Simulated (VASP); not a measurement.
VASP ran on this input.

**KPOINTS**
```
Automatic mesh
0
Gamma
7 7 4
0 0 0
```

INCAR:
```
SYSTEM = TiBr2
PREC = Accurate
ENCUT = 400
EDIFF = 1E-6
NELM = 100
ALGO = Normal
LREAL = .FALSE.
LASPH = .TRUE.
ISMEAR = 1
SIGMA = 0.1
GGA = PE
LMAXMIX = 4
ISPIN = 2
LORBIT = 10
LWAVE = .FALSE.
LCHARG = .FALSE.
ISIF = 2
```

### POSCAR
```
TiBr2
1
    3.8813800000     0.0000000000     0.0000000000
   -1.9406900000     3.3613740000     0.0000000000
    0.0000000000     0.0000000000     6.4235300000
Ti Br
1 2
Cartesian
  0.0000000000   0.0000000000   0.0000000000
  0.3333330000   0.6666670000   0.2348800000
  0.6666670000   0.3333330000   0.7651200000
```

POTCAR, in this order: Ti_sv Br (PBE.64 set). Program: vasp_std. The INCAR's line for the spin-polarised start is left out here.

**Question.** Does this input run properly? What does VASP do?

**Answer.** There is a fault: fractional coordinates stand under the word Cartesian. The run ends without an error. Against the sound run, the energy per atom (σ→0) rises by 229.359 eV/atom; the pressure rises by 1178.08 GPa; the largest force increases by 1629.491 eV/Å; the cell moment falls by 2.00 μB.

### standard output
```
 POSCAR found type information on POSCAR TiBr
 POSCAR found :  2 types and       3 ions
 Reading from existing POTCAR
 Reading from existing POTCAR
 LDA part: xc-table for (Slater+PW92), standard interpolation

 -----------------------------------------------------------------------------
|                                                                             |
|           W    W    AA    RRRRR   N    N  II  N    N   GGGG   !!!           |
|           W    W   A  A   R    R  NN   N  II  NN   N  G    G  !!!           |
|           W    W  A    A  R    R  N N  N  II  N N  N  G       !!!           |
|           W WW W  AAAAAA  RRRRR   N  N N  II  N  N N  G  GGG   !            |
|           WW  WW  A    A  R   R   N   NN  II  N   NN  G    G                |
|           W    W  A    A  R    R  N    N  II  N    N   GGGG   !!!           |
|                                                                             |
|     The distance between some ions is very small. Please check the          |
|     nearest-neighbor list in the OUTCAR file.                               |
|     I HOPE YOU KNOW WHAT YOU ARE DOING!                                     |
|                                                                             |
 -----------------------------------------------------------------------------

 POSCAR, INCAR and KPOINTS ok, starting setup
 WAVECAR not read
 entering main loop
       N       E                     dE             d eps       ncg     rms          rms(c)
DAV:   1     0.811250772424E+03    0.81125E+03   -0.16333E+04  9188   0.131E+03
DAV:   2     0.613538684534E+03   -0.19771E+03   -0.19440E+03  8318   0.377E+02
DAV:   3     0.592062592245E+03   -0.21476E+02   -0.21394E+02 11180   0.119E+02
DAV:   4     0.591487678872E+03   -0.57491E+00   -0.57406E+00  9794   0.203E+01
DAV:   5     0.591465836538E+03   -0.21842E-01   -0.21836E-01 10746   0.347E+00    0.147E+03
DAV:   6     0.674131109530E+03    0.82665E+02   -0.27748E+02  7790   0.266E+02    0.106E+03
DAV:   7     0.672784278174E+03   -0.13468E+01   -0.70694E+01 11246   0.117E+02    0.882E+01
DAV:   8     0.673266327375E+03    0.48205E+00   -0.15209E+01  9264   0.550E+01    0.153E+02
DAV:   9     0.673770447423E+03    0.50412E+00   -0.47927E+00 10904   0.300E+01    0.613E+01
DAV:  10     0.673790894805E+03    0.20447E-01   -0.49435E-01 10812   0.792E+00    0.623E+01
DAV:  11     0.673814609188E+03    0.23714E-01   -0.44349E-01 10960   0.656E+00    0.613E+00
DAV:  12     0.673818470092E+03    0.38609E-02   -0.76810E-02 10260   0.380E+00    0.918E+00
DAV:  13     0.673817907111E+03   -0.56298E-03   -0.44946E-03  9610   0.595E-01    0.344E+00
DAV:  14     0.673816356010E+03   -0.15511E-02   -0.31474E-03  7522   0.677E-01    0.633E+00
DAV:  15     0.673816192850E+03   -0.16316E-03   -0.90517E-04 10410   0.391E-01    0.314E+00
DAV:  16     0.673816203360E+03    0.10509E-04   -0.24574E-04 10582   0.184E-01    0.537E-01
DAV:  17     0.673816162552E+03   -0.40807E-04   -0.45327E-05  7840   0.622E-02    0.389E-01
DAV:  18     0.673816115769E+03   -0.46783E-04   -0.40155E-05  7382   0.364E-02    0.678E-02
DAV:  19     0.673816102611E+03   -0.13158E-04   -0.93411E-06  7440   0.321E-02    0.816E-02
DAV:  20     0.673816097502E+03   -0.51084E-05   -0.32881E-06  5898   0.169E-02    0.682E-02
DAV:  21     0.673816093349E+03   -0.41533E-05   -0.33977E-06  6112   0.121E-02    0.173E-02
DAV:  22     0.673816092120E+03   -0.12290E-05   -0.16141E-06  6442   0.756E-03    0.843E-03
DAV:  23     0.673816092081E+03   -0.38883E-07   -0.10440E-07  6638   0.246E-03
   1 F= 0.67381609E+03 E0= 0.67381548E+03  d E =0.183434E-02  mag=     0.0000
```

OUTCAR:
```
------------------------ aborting loop because EDIFF is reached ----------------------------------------
  FORCE on cell =-STRESS in cart. coord.  units (eV):
  Direction    XX          YY          ZZ          XY          YZ          ZX
  --------------------------------------------------------------------------------------
  Total      400.4199612    791.0748923    656.0015717    110.2543159    -91.0195313    488.3356818
  in kB     7655.0766676  15123.4692014  12541.1887828   2107.8001166  -1740.0768131   9335.8160091
  external PRESSURE =   11773.2448839 kB  Pullay stress =       0.0000000 kB
  volume of cell :       83.81
      direct lattice vectors                 reciprocal lattice vectors
     3.881380000  0.000000000  0.000000000     0.257640324  0.148748696  0.000000000
    -1.940690000  3.361374000  0.000000000     0.000000000  0.297497392  0.000000000
     0.000000000  0.000000000  6.423530000     0.000000000  0.000000000  0.155677641
 POSITION                                       TOTAL-FORCE (eV/Angst)
 -----------------------------------------------------------------------------------
      0.00000      0.00000      0.00000      -513.443718   -903.544195   -397.736736
      0.33333      0.66667      0.23488      -180.282237   1474.496969   -669.871242
      0.66667      0.33333      0.76512       693.725955   -570.952775   1067.607978
 -----------------------------------------------------------------------------------
    total drift:                                0.000595      0.000325     -0.000574
  FREE ENERGIE OF THE ION-ELECTRON SYSTEM (eV)
  ---------------------------------------------------
  free  energy   TOTEN  =       673.8160920811 eV

  energy  without entropy=      673.8142577382  energy(sigma->0) =      673.81548063

 total charge

# of ion       s       p       d       tot
------------------------------------------
    1        2.996   7.053   8.949  18.998
    2        2.163   4.716   5.815  12.694
    3        1.575   4.162   4.255   9.992
--------------------------------------------------
tot          6.734  15.931  19.019  41.684

 magnetization (x)

# of ion       s       p       d       tot
------------------------------------------
    1       -0.000  -0.000  -0.000  -0.000
    2       -0.000  -0.000  -0.000  -0.000
    3       -0.000   0.000  -0.000  -0.000
--------------------------------------------------
tot         -0.000  -0.000  -0.000  -0.000
```
(Selected blocks of OUTCAR.)

To mend it, correct POSCAR.
### POSCAR
```
TiBr2
1
    3.8813800000     0.0000000000     0.0000000000
   -1.9406900000     3.3613740000     0.0000000000
    0.0000000000     0.0000000000     6.4235300000
Ti Br
1 2
Direct
  0.0000000000   0.0000000000   0.0000000000
  0.3333330000   0.6666670000   0.2348800000
  0.6666670000   0.3333330000   0.7651200000
```
The mended run (PBE GGA, plane waves, VASP's PBE PAW potentials (set 64)) converges, and its OSZICAR ends with
```
   1 F= -.14261387E+02 E0= -.14261798E+02  d E =0.123351E-02  mag=     2.0000
```

The structure comes from a computed database's TiBr2 entry (P-3m1); how it stands against other phases isn't given here. The cell was not relaxed at this level.
